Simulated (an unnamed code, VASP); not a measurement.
# Li in two plane-wave programs, part 2 of 2

Wanted: the spread between two codes on one cell, functional and k mesh. The cell is taken from a series of runs on this material, whose earlier steps may have relaxed, scaled, displaced or heated it; both programs get it as it stands.

VASP 6.6.1 and the unnamed code.

So far: Set-up; the unnamed code: zone-centre phonons, PBE, pair 1; VASP: zone-centre phonons, PBE, pair 1.

### 3. VASP: zone-centre phonons, PBE, pair 1 (continued)

Level of this step: PBE; plane waves and PAW (Li_sv) (VASP).

Numbers of over 12 decimals in the logs are rounded to 6 here.

Parts of OUTCAR (step 3):

```text
ion  position               nearest neighbor table
   1  0.000  0.000  0.196-
   2  0.500  0.500  0.266-
   3  0.000  0.000  0.336-

  LATTYP: Found a base centered orthorhombic cell.
 ALAT       =     3.2711159686
 B/A-ratio  =     1.5671015070
 C/A-ratio  =    10.2934858096

 Subroutine GETGRP returns: Found  8 space group operations
 (whereof  4 operations were pure point group operations)

The static configuration has the point symmetry C_2v.
 The point group associated with its full space group is D_2h.

 Found     43 irreducible k-points:

   k-points           NKPTS =     43   k-points in BZ     NKDIM =     43   number of bands    NBANDS=     10

   dimension x,y,z NGX =    28 NGY =   28 NGZ =  320
   dimension x,y,z NGXF=    56 NGYF=   56 NGZF=  640

   ENCUT  =  750.0 eV  55.12 Ry    7.42 a.u.   6.79  6.79 75.19*2*pi/ulx,y,z

   NELECT =       9.0000    total number of electrons

 k-points in reciprocal lattice and weights: Automatic mesh
   0.00000000  0.00000000  0.00000000       0.007
   0.08333333 -0.00000000  0.00000000       0.028
   0.16666667 -0.00000000  0.00000000       0.028
   0.25000000 -0.00000000  0.00000000       0.028
   0.33333333 -0.00000000  0.00000000       0.028
   0.41666667  0.00000000  0.00000000       0.028
   0.50000000 -0.00000000  0.00000000       0.014
   0.08333333  0.08333333  0.00000000       0.014
   0.16666667  0.08333333  0.00000000       0.028
[...]
-0.41666667  0.41666667  0.00000000       0.014
   0.50000000  0.50000000  0.00000000       0.007

 average (electrostatic) potential at core
       1 -68.4005       2 -67.9516       3 -68.4005

  Total       -0.0483138     -0.0479908     -0.0495293      0.0000000      0.0000000      0.0000000
  in kB       -0.2741979     -0.2723649     -0.2810966      0.0000000      0.0000000      0.0000000
  external PRESSURE =      -0.2758865 kB  Pullay stress =       0.0000000 kB

  energy-cutoff  :      750.00
  volume of cell :      282.30
      direct lattice vectors                 reciprocal lattice vectors
     1.635557984  2.563085382  0.000000000     0.305706068  0.195077387  0.000000000
    -1.635557984  2.563085382  0.000000000    -0.305706068  0.195077387  0.000000000
     0.000000000  0.000000000 33.671185804     0.000000000  0.000000000  0.029698984

 POSITION                                       TOTAL-FORCE (eV/Angst)
 -----------------------------------------------------------------------------------
      0.00000      0.00000      6.60871         0.000000      0.000000     -0.000249
      0.00000      2.56309      8.96781         0.000000      0.000000      0.000000
      0.00000      0.00000     11.32690         0.000000      0.000000      0.000249
 -----------------------------------------------------------------------------------
    total drift:                               -0.000000      0.000000      0.000002

 Eigenvectors and eigenvalues of the dynamical matrix
 ----------------------------------------------------

   1 f  =    9.207325 THz    57.851328 2PiTHz  307.123297 cm-1    38.078419 meV
             X         Y         Z           dx          dy          dz
      0.000000  0.000000  6.608709    -0.000000    0.000000    0.404342
      0.000000  2.563085  8.967805     0.000000   -0.000000   -0.820375
      0.000000  0.000000 11.326901    -0.000000   -0.000000    0.404342

   2 f  =    5.756875 THz    36.171513 2PiTHz  192.028684 cm-1    23.808512 meV
             X         Y         Z           dx          dy          dz
      0.000000  0.000000  6.608709    -0.407863    0.000000   -0.000000
      0.000000  2.563085  8.967805     0.816882   -0.000000    0.000000
      0.000000  0.000000 11.326901    -0.407863    0.000000    0.000000

   3 f  =    5.499940 THz    34.557145 2PiTHz  183.458265 cm-1    22.745916 meV
             X         Y         Z           dx          dy          dz
      0.000000  0.000000  6.608709    -0.000000    0.000000    0.707107
      0.000000  2.563085  8.967805     0.000000    0.000000    0.000000
      0.000000  0.000000 11.326901    -0.000000   -0.000000   -0.707107

   4 f  =    3.561892 THz    22.380026 2PiTHz  118.811921 cm-1    14.730794 meV
             X         Y         Z           dx          dy          dz
      0.000000  0.000000  6.608709    -0.707107    0.000000   -0.000000
      0.000000  2.563085  8.967805     0.000000   -0.000000   -0.000000
      0.000000  0.000000 11.326901     0.707107    0.000000   -0.000000

   5 f  =    0.224814 THz     1.412546 2PiTHz    7.498979 cm-1     0.929755 meV
             X         Y         Z           dx          dy          dz
      0.000000  0.000000  6.608709     0.000000   -0.707107    0.000000
      0.000000  2.563085  8.967805     0.000000    0.000000    0.000000
      0.000000  0.000000 11.326901     0.000000    0.707107    0.000000

   6 f  =    0.055310 THz     0.347524 2PiTHz    1.844947 cm-1     0.228744 meV
             X         Y         Z           dx          dy          dz
      0.000000  0.000000  6.608709     0.000000    0.591737    0.000000
      0.000000  2.563085  8.967805     0.000000    0.547444    0.000000
      0.000000  0.000000 11.326901     0.000000    0.591737    0.000000

   7 f/i=    0.003841 THz     0.024135 2PiTHz    0.128130 cm-1     0.015886 meV
             X         Y         Z           dx          dy          dz
      0.000000  0.000000  6.608709     0.577623    0.000000   -0.000000
      0.000000  2.563085  8.967805     0.576805   -0.000000   -0.000000
      0.000000  0.000000 11.326901     0.577623   -0.000000   -0.000000

   8 f/i=    0.062153 THz     0.390517 2PiTHz    2.073192 cm-1     0.257043 meV
             X         Y         Z           dx          dy          dz
      0.000000  0.000000  6.608709    -0.000000    0.000000   -0.580093
      0.000000  2.563085  8.967805    -0.000000    0.000000   -0.571826
      0.000000  0.000000 11.326901    -0.000000    0.000000   -0.580093

   9 f/i=    1.528379 THz     9.603085 2PiTHz   50.981220 cm-1     6.320863 meV
             X         Y         Z           dx          dy          dz
      0.000000  0.000000  6.608709    -0.000000    0.387101   -0.000000
      0.000000  2.563085  8.967805    -0.000000   -0.836842   -0.000000
      0.000000  0.000000 11.326901    -0.000000    0.387101   -0.000000

 ELASTIC MODULI CONTR FROM IONIC RELAXATION (kBar)
 Direction    XX          YY          ZZ          XY          YZ          ZX
 --------------------------------------------------------------------------------
 XX          -0.9231     -0.0309     -6.9952      0.0000     -0.0000      0.0000
 YY          -0.0309     -0.0010     -0.2345      0.0000     -0.0000      0.0000
 ZZ          -6.9952     -0.2345    -53.0092      0.0000     -0.0000      0.0000
 XY           0.0000      0.0000      0.0000      0.0000      0.0000      0.0000
 YZ          -0.0000     -0.0000     -0.0000      0.0000   -161.7014      0.0000
 ZX           0.0000      0.0000      0.0000      0.0000      0.0000    -12.7197
 --------------------------------------------------------------------------------
```

This run has no spin polarisation. Its electron count is odd, so without a moment it is a metal by construction.

### 4. Comparison

Known differences besides the potentials themselves: the unnamed code cuts the interaction across the vacuum, VASP repeats the sheet without a dipole correction; the cutoff is 420 eV in the unnamed code and 750 eV in VASP. Total energies have different zeros and are not compared.

The two programs side by side:

```tsv
quantity	unnamed code	VASP	difference
optical mode 1 (imaginary, printed as negative) (cm⁻¹)	-62.6	-51.0	-11.6
optical mode 2 (imaginary, printed as negative) (cm⁻¹)	-37.6	7.5	-45.1
optical mode 3 (cm⁻¹)	107.7	118.8	-9.36 %
optical mode 4 (cm⁻¹)	182.5	183.5	-0.53 %
optical mode 5 (cm⁻¹)	185.4	192.0	-3.44 %
optical mode 6 (cm⁻¹)	303.9	307.1	-1.04 %
```

Modes are paired by rising frequency, not by their patterns, so a pair may set unlike modes beside each other; they are those without the splitting of longitudinal modes. Where the cell holds vacuum, a pressure given here is an average over it and none of the material.

### 5. The unnamed code: zone-centre phonons, PBE, pair 2

Second derivatives magnify differences that forces hide, and they need a tight electronic threshold.

The cell is taken from a series of runs on this material, whose earlier steps may have relaxed, scaled, displaced or heated it; both programs get it as it stands.

input.yaml

```yaml
crystal:
  lattice:
    - [1.5563467542, 2.696531225, 0.0]
    - [-1.5563467542, 2.696531225, 0.0]
    - [0.0, 0.0, 33.6711858045]
  atoms:
    - { symbol: Li, position: [0.0555997653, 0.0555997653, 0.1964789168] }
    - { symbol: Li, position: [0.3888004694, 0.3888004694, 0.266334695] }
    - { symbol: Li, position: [0.0555997653, 0.0555997653, 0.3361904732] }
  periodic: [true, true, false]
kpoints:
  mp_grid: { grid: [14, 14, 1] }
hamiltonian:
  xc: pbe
scf:
  occupations: { method: methfessel_paxton, width: 0.15 }
output:
  eigenvalues: true
phonons:
  method: dfpt
```

Command:

```console
$ dft run input.yaml --threads 8 --pin off --max-ram 14336MiB --backend cpu --events-out ev --progress --plain --runs-dir out
```

The program printed:

```text
[...]
Crystal: 3 atoms, lattice volume = 282.618 Å³
Basis set: ecut = 420 eV, 5465 PW (Γ), exchange–correlation on 48×48×480 points (8 copies of the dense FFT grid, shifted against one another)
Bands: 9, of which v1, the nominal top of the filled ones, is band 5 counted from 1 (4 counted from 0)
Symmetry: 4 space group operations
[...]
Internal energy: -613.555414 eV  (E = F + TS)
E sigma→0 (E₀):  -613.557954 eV
Entropy (-TS):   -0.003386 eV (-1.129 meV/atom)
Fermi energy:    -3.319875 eV
[...]
--- Band table (eV; the first three rows and the last of 57) ---
[...]
ASR residual: 9.176e-6 → 0.000e0 eV/Å²; symmetrization residual: 6.988e-7 eV/Å²
[...]
ASR residual per site (eV/Å²): 7.47e-6 9.18e-6 4.10e-6
  Γ frequencies (cm⁻¹): 0.00 0.00 0.00 75.51 75.63 122.29 122.56 169.75 301.62
[...]
[key lines of the parts left out:]
SCF converged after 8 iterations
Free energy (F): -613.558800 eV
```

Elapsed: 13 s, on 8 threads of Intel Xeon Platinum 8488C (Sapphire Rapids), shared host; peak memory 0.98 GiB.

### 6. VASP: zone-centre phonons, PBE, pair 2

The same cell, functional, mesh and smearing now go to VASP, with its own data sets.

INCAR

```
SYSTEM = Li
PREC = Accurate
ENCUT = 750
EDIFF = 1E-08
NELM = 120
ISMEAR = 1
SIGMA = 0.15
LREAL = .FALSE.
ALGO = Normal
GGA = PE
NBANDS = 10
LORBIT = 11
LWAVE = .FALSE.
LCHARG = .FALSE.
ISIF = 2
IBRION = 8
LASPH = .TRUE.
GGA_COMPAT = .FALSE.
NELMDL = -8
KPAR = 2
```

POSCAR

```
Li
1.0
    1.5563467542      2.6965312250      0.0000000000
   -1.5563467542      2.6965312250      0.0000000000
    0.0000000000      0.0000000000     33.6711858045
Li
3
Direct
    0.0555997653      0.0555997653      0.1964789168
    0.3888004694      0.3888004694      0.2663346950
    0.0555997653      0.0555997653      0.3361904732
```

KPOINTS

```
Automatic mesh
0
Gamma
14 14 1
0 0 0
```

The projector-augmented-wave data sets are Li_sv (PBE family, release 64).

Command:

```console
$ mpirun -np 2 vasp_std
```

The program printed:

```text
[... set-up lines as in an earlier step ...]
 entering main loop
       N       E                     dE             d eps       ncg     rms          rms(c)
DAV:   1     0.252791403589E+02    0.25279E+02   -0.53785E+03  1164   0.782E+02
DAV:   2     0.274510099850E+01   -0.22534E+02   -0.21171E+02  1658   0.131E+02
DAV:   3    -0.469935126155E+01   -0.74445E+01   -0.74147E+01  2216   0.526E+01
DAV:   4    -0.583609616177E+01   -0.11367E+01   -0.11340E+01  1698   0.293E+01
[...]
DAV:  28    -0.521370766710E+01   -0.19985E-07   -0.40194E-10  1160   0.856E-05    0.161E-05
DAV:  29    -0.521370767713E+01   -0.10036E-07   -0.84537E-11  1326   0.560E-05    0.682E-06
DAV:  30    -0.521370767908E+01   -0.19436E-08    0.10424E-10  1148   0.167E-05
   1 F= -.52137077E+01 E0= -.52125884E+01  d E =-.335798E-02
 Linear response reoptimize wavefunctions to high precision
DAV:   1    -0.521370768029E+01   -0.12084E-08    0.11529E-10  1180   0.108E-05
DAV:   2    -0.521370768027E+01    0.18645E-10    0.11948E-10  1102   0.529E-06
 Linear response DOF=           6
 Linear response progress:
[...]
RMM:  10    -0.189415777630E+00    0.32658E-07    0.20531E-06  2938   0.381E-04    0.515E-05
RMM:  11    -0.189416174287E+00   -0.39666E-06    0.23186E-06  2668   0.236E-04    0.484E-05
RMM:  12    -0.189416768447E+00   -0.59416E-06    0.97426E-07  2478   0.264E-04    0.529E-05
 first order change of Fermi-energy  -0.35217E-03
 force on displaced ion       2 direction 2 :   0.000  -0.263   0.000
 Linear response progress:
  Degree of freedom:   6/  6
       N       E                     dE             d eps       ncg     rms          rms(c)
RMM:   1    -0.191466401372E+00   -0.19147E+00    0.12523E+00  1689   0.128E+01
RMM:   2    -0.194346534825E+00   -0.28801E-02   -0.21886E-02  2359   0.925E-01    0.524E-02
RMM:   3    -0.194093564114E+00    0.25297E-03    0.86342E-05  2882   0.380E-01    0.480E-02
RMM:   4    -0.194000245053E+00    0.93319E-04   -0.56185E-04  2702   0.184E-01    0.153E-02
[...]
RMM:  30    -0.194013435943E+00   -0.12961E-06   -0.35227E-05  2778   0.850E-03    0.193E-04
RMM:  31    -0.194013558952E+00   -0.12301E-06   -0.35937E-05  2748   0.833E-03    0.205E-04
RMM:  32    -0.194013674961E+00   -0.11601E-06   -0.35876E-05  2745   0.816E-03    0.217E-04
 first order change of Fermi-energy   0.18349E-04
 force on displaced ion       2 direction 3 :   0.000  -0.000  -1.635
 Linear response finished
```

OUTCAR, selected parts (step 6):

```text
  Total       -0.0479091     -0.0489911     -0.0500920      0.0000000      0.0000000      0.0000000
  in kB       -0.2715993     -0.2777330     -0.2839742      0.0000000      0.0000000      0.0000000
  external PRESSURE =      -0.2777688 kB  Pullay stress =       0.0000000 kB

 POSITION                                       TOTAL-FORCE (eV/Angst)
 -----------------------------------------------------------------------------------
      0.00000      0.29985      6.61568         0.000000      0.000218      0.000470
      0.00000      2.09683      8.96781         0.000000     -0.000435      0.000000
      0.00000      0.29985     11.31993         0.000000      0.000218     -0.000470
 -----------------------------------------------------------------------------------
    total drift:                               -0.000000      0.000467      0.000001

[... 2 further parts left out ...]
```

### 7. Differences

Both answers:

```tsv
quantity	unnamed code	VASP	difference
optical mode 1 (cm⁻¹)	75.5	66.8	+13.08 %
optical mode 2 (cm⁻¹)	75.6	72.1	+4.84 %
optical mode 3 (cm⁻¹)	122.3	120.8	+1.26 %
optical mode 4 (cm⁻¹)	122.6	122.6	-0.05 %
optical mode 5 (cm⁻¹)	169.8	170.5	-0.46 %
optical mode 6 (cm⁻¹)	301.6	306.2	-1.50 %
```

Modes are paired by rising frequency, not by their patterns, so a pair may set unlike modes beside each other; they are those without the splitting of longitudinal modes. Where the cell holds vacuum, a pressure given here is an average over it and none of the material.

### 8. What came out

- r.m.s. difference of the optical zone-centre modes, each program's sorted by frequency (zone-centre phonons, PBE, pair 1): 20 cm⁻¹
- difference in optical mode 3 (zone-centre phonons, PBE, pair 1): -9.4 %
- r.m.s. difference of the optical zone-centre modes, each program's sorted by frequency (zone-centre phonons, PBE, pair 2): 4.3 cm⁻¹
- difference in optical mode 1 (zone-centre phonons, PBE, pair 2): +13.1 %

What this shows: The r.m.s. difference of the optical zone-centre modes, each program's sorted by frequency is 20 cm⁻¹ (zone-centre phonons, PBE, pair 1). Among the rows given in per cent, the largest difference of the zone-centre phonons, PBE, pair 1 pair is in optical mode 3, -9.4 %. What causes the difference of the zone-centre phonons, PBE, pair 1 pair stays open here. Among the rows given in per cent, the largest difference of the zone-centre phonons, PBE, pair 2 pair is in optical mode 1, +13.1 %. What causes the difference of the zone-centre phonons, PBE, pair 2 pair stays open here. How closely two codes agree says nothing of how well the functional describes the real material.

[Lines on the potential files, build, host, timing and source positions are cut from VASP's logs without a mark.]

[Logs are printed without paths, hosts, clocks, repeated set-up lines and the standing remarks that a program may print on its own settings, such as how far it seeks lower states.]

[Hosts, paths, dates, database ids (printed as entryN), source tags and the programs' standing remarks are cut or masked in the printed files.]

[VASP runs that did not converge can be left out without a line of their own.]
